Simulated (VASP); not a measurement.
Method: PBE GGA, VASP's PBE PAW potentials (set 64) (plane waves; VASP 6.6.1).

VASP ran on this input.

**POSCAR**
```
Sr(GaH)2
9.44220
  0.4635953485   0.0000000000   0.0000000000
 -0.2317976743   0.4014853530   0.0000000000
  0.0000000000   0.0000000000   0.5000000000
Sr Ga H
1 2 2
Cart
  0.0000000000   0.0000000000   0.0000000000
 -0.0000002318   0.2676570358   0.2316050000
  0.2317979061   0.1338283172   0.2683950000
 -0.0000002318   0.2676570358   0.0539150000
  0.2317979061   0.1338283172   0.4460850000
```

### INCAR
```
ALGO=Normal
EDIFF=1E-6
ENCUT=400
GGA=PE
ISIF=2
ISMEAR=0
LASPH=.TRUE.
LCHARG=.FALSE.
LMAXMIX=4
LREAL=.FALSE.
LWAVE=.FALSE.
NELECT=38.02
NELM=100
PREC=Accurate
SIGMA=0.05
SYSTEM=Sr(GaH)2
```

KPOINTS:
```
Automatic mesh
0
Gamma
7 7 6
0 0 0
```

POTCAR, in this order: Sr_sv Ga_d H (PBE.64 set). Program: vasp_std.

Output

File OSZICAR:
```
       N       E                     dE             d eps       ncg     rms          rms(c)
DAV:   1     0.250734101646E+03    0.25073E+03   -0.16760E+04  1854   0.214E+03
DAV:   2     0.715116416819E+01   -0.24358E+03   -0.23998E+03  2023   0.443E+02
DAV:   3    -0.159078132267E+02   -0.23059E+02   -0.22934E+02  2197   0.124E+02
DAV:   4    -0.167534391418E+02   -0.84563E+00   -0.84491E+00  3226   0.218E+01
DAV:   5    -0.167657852685E+02   -0.12346E-01   -0.12345E-01  2337   0.223E+00    0.147E+01
DAV:   6    -0.162895015189E+02    0.47628E+00   -0.59132E-01  2765   0.826E+00    0.869E+00
DAV:   7    -0.161626812060E+02    0.12682E+00   -0.94442E-01  2375   0.573E+00    0.143E+00
DAV:   8    -0.161624916226E+02    0.18958E-03   -0.11862E-01  2601   0.252E+00    0.823E-01
DAV:   9    -0.161618168598E+02    0.67476E-03   -0.18225E-02  2674   0.621E-01    0.172E-01
DAV:  10    -0.161618768697E+02   -0.60010E-04   -0.14699E-03  2327   0.202E-01    0.874E-02
DAV:  11    -0.161619027328E+02   -0.25863E-04   -0.10560E-04  3104   0.562E-02    0.123E-02
DAV:  12    -0.161619034726E+02   -0.73974E-06   -0.34249E-06  2051   0.103E-02
   1 F= -.16161903E+02 E0= -.16161746E+02  d E =-.315207E-03
```

File OUTCAR:
```
------------------------ aborting loop because EDIFF is reached ----------------------------------------
  FORCE on cell =-STRESS in cart. coord.  units (eV):
  Direction    XX          YY          ZZ          XY          YZ          ZX
  --------------------------------------------------------------------------------------
  Total        0.6090762      0.6090762      0.5273478     -0.0000000      0.0000000      0.0000000
  in kB       12.4561497     12.4561500     10.7847323     -0.0000000      0.0000000      0.0000000
  external PRESSURE =      11.8990107 kB  Pullay stress =       0.0000000 kB
  volume of cell :       78.34
      direct lattice vectors                 reciprocal lattice vectors
     4.377360000  0.000000000  0.000000000     0.228448197  0.131894627  0.000000000
    -2.188680000  3.790905000  0.000000000     0.000000000  0.263789253  0.000000000
     0.000000000  0.000000000  4.721100000     0.000000000  0.000000000  0.211815043
  FREE ENERGIE OF THE ION-ELECTRON SYSTEM (eV)
  ---------------------------------------------------
  free  energy   TOTEN  =       -16.1619034726 eV

  energy  without entropy=      -16.1615882654  energy(sigma->0) =      -16.16174587
```
(Selected blocks of OUTCAR.)

The cell is charged, with a uniform compensating background.

The structure comes from a computed database's Ga2SrH2 entry (P-3m1); how it stands against other phases isn't given here. The cell was not relaxed at this level. The run is one of a series of settings (ISMEAR = 0, NELECT = 38.02, SIGMA = 0.05 against the base run), some of them coarse on purpose.
